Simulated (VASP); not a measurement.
A 71-atom supercell of GaN (wurtzite) holds Ga vacancy in charge state +2. It is relaxed twice, with the total moment held at 1 and at 3 μB. Level of theory: PBE GGA, VASP's PBE PAW potentials (set 64) (plane waves; VASP). Settings: PREC = Normal, LREAL = Auto, ISYM = 0, NELECT = 283.0, EDIFF = 1E-5, 400 eV cut-off, 1×1×1 Γ-centred mesh, Gaussian smearing of 0.050 eV, potentials Ga N.

The cell is charged, with a uniform compensating background. The supercell is sampled at Γ alone, which is coarse: total energies, pressure and levels can be off, energies of defects by several tenths of an eV.

Q: Which spin state lies lower, and by how much?

A: The state with 1 μB lies lower, by 0.05 eV in this cell at Γ. So small a difference is within the possible error of the coarse sampling and about the size of the smearing's own contribution, so the true order of the two states isn't settled.

The cell is a supercell with a defect, built from GaN (wurtzite).
